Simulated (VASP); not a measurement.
The input files of a VASP run:

### INCAR
```
# general
SYSTEM =MnAs
PREC   =Accurate
ENCUT  =480
LREAL  =.False.
LASPH  =.True.

# electronic loop
EDIFF  =1E-7
NELM   =100   # most electronic steps
ALGO   =Normal
LMAXMIX=4

# smearing
ISMEAR =1
SIGMA  =0.1

# functional
GGA    =PE   # PBE

# spin
ISPIN  =2   # spin-polarised
MAGMOM =2.9 2.9 -0.1 -0.1

# ions
ISIF   =2   # forces and stress, cell fixed

# output
LWAVE  =.False.
LCHARG =.False.
LORBIT =10
```

KPOINTS:
```
kpoints
0
G
  10 10 6
```

POSCAR:
```
MnAs
1
    1.7599822731    -3.1213037331     0.0000000000
    1.8862929325     3.1942292372     0.0000000000
    0.0000000000     0.0000000000     5.4965676819
Mn As
2 2
Direct
  0.0000000000   0.0000000000   0.5000000000
  0.0000000000   0.0000000000   0.0000000000
  0.3333330000   0.6666670000   0.2500000000
  0.6666670000   0.3333330000   0.7500000000
```

POTCAR, in this order: Mn_pv As (PBE.64 set). Program: vasp_std.

Question: Translate this PBE calculation to Quantum ESPRESSO's pw.x.

Answer: One equivalent input (not run):
```
&CONTROL
  calculation = 'scf'
  pseudo_dir = './pseudo'
  outdir = './out'
  tprnfor = .true.
  tstress = .true.
/
&SYSTEM
  ibrav = 0
  nat = 4
  ntyp = 2
  ecutwfc = 96
  occupations = 'smearing'
  smearing = 'methfessel-paxton'
  degauss = 0.00735
  input_dft = 'pbe'
  nspin = 2
  starting_magnetization(1) = 0.29
  starting_magnetization(2) = -0.01
/
&ELECTRONS
  conv_thr = 7.3e-09
  electron_maxstep = 100
/
ATOMIC_SPECIES
  Mn 54.938 Mn.upf
  As 74.922 As.upf
CELL_PARAMETERS angstrom
     1.7599823   -3.1213037    0.0000000
     1.8862929    3.1942292    0.0000000
     0.0000000    0.0000000    5.4965677
ATOMIC_POSITIONS crystal
  Mn   0.0000000  0.0000000  0.5000000
  Mn   0.0000000  0.0000000  0.0000000
  As   0.3333330  0.6666670  0.2500000
  As   0.6666670  0.3333330  0.7500000
K_POINTS automatic
  10 10 6 0 0 0
```
What does not carry over: the potentials are each code's own (VASP's PAW set, PseudoDojo norm-conserving files in pw.x), so ENCUT and ecutwfc are chosen apart and not converted; conv_thr bounds pw.x's estimated SCF error, while EDIFF bounds the energy change between steps; starting_magnetization is a fraction of the valence charge and MAGMOM a moment in μB, so they match only roughly.

The compound is MnAs in the NiAs type structure. This cell was strained or had an atom moved on purpose.
